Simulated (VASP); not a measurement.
Method: PBEsol GGA, VASP's PBE PAW potentials (set 64) (plane waves; VASP).

Input for VASP

KPOINTS:
```
Automatic mesh
0
Gamma
4 4 4
0 0 0
```

**INCAR**
```
ISIF = 2   # forces and stress, cell fixed
PREC = Accurate
LASPH = .TRUE.
EDIFF = 1E-6   # SCF stop (eV)
LREAL = .FALSE.   # projection in real space or not
ISMEAR = 0   # Gaussian
LWAVE = .FALSE.
SYSTEM = As2Pt
NELM = 100   # most electronic steps
SIGMA = 0.1   # width (eV)
GGA = PS   # PBEsol
LMAXMIX = 6
ENCUT = 300   # plane-wave cut-off (eV)
ALGO = Normal
LCHARG = .FALSE.
```

### POSCAR
```
As2Pt
6.073240
  1.0000000000   0.0000000000   0.0000000000
  0.0000000000   1.0000000000   0.0000000000
  0.0000000000   0.0000000000   1.0000000000
As Pt
8 4
Cartesian
  0.3840900000   0.3840900000   0.3840900000
  0.6159100000   0.6159100000   0.6159100000
  0.1159100000   0.6159100000   0.8840900000
  0.8840900000   0.3840900000   0.1159100000
  0.8840900000   0.1159100000   0.6159100000
  0.1159100000   0.8840900000   0.3840900000
  0.6159100000   0.8840900000   0.1159100000
  0.3840900000   0.1159100000   0.8840900000
  0.0000000000   0.0000000000   0.0000000000
  0.5000000000   0.0000000000   0.5000000000
  0.5000000000   0.5000000000   0.0000000000
  0.0000000000   0.5000000000   0.5000000000
```

POTCAR, in this order: As Pt (PBE.64 set). Program: vasp_std.

At this cut-off the stress carries a Pulay error, which pulls relaxed volumes low.

Problem. Estimate the energy per atom (σ→0), pressure.

Solution. 
```json
{
  "energy per atom (σ→0)": "-6.267 eV/atom",
  "pressure": "-6.38 GPa"
}
```

**OSZICAR**
```
...
DAV:   7    -0.753325161107E+02    0.66228E+00   -0.40112E+00  1152   0.113E+01    0.485E+00
DAV:   8    -0.752244225020E+02    0.10809E+00   -0.41229E-01  1216   0.229E+00    0.132E+00
DAV:   9    -0.752008428478E+02    0.23580E-01   -0.65749E-02  1192   0.150E+00    0.346E-01
DAV:  10    -0.752010452235E+02   -0.20238E-03   -0.65017E-03  1192   0.316E-01    0.913E-02
DAV:  11    -0.752010700299E+02   -0.24806E-04   -0.43162E-04  1312   0.904E-02    0.216E-02
DAV:  12    -0.752010636872E+02    0.63427E-05   -0.52161E-05  1200   0.360E-02    0.479E-03
DAV:  13    -0.752010637601E+02   -0.72896E-07   -0.59775E-06  1152   0.813E-03
   1 F= -.75201064E+02 E0= -.75200548E+02  d E =-.103118E-02
```

The structure comes from a computed database's As2Pt entry; how it stands against other phases isn't given here. The cell was not relaxed at this level.
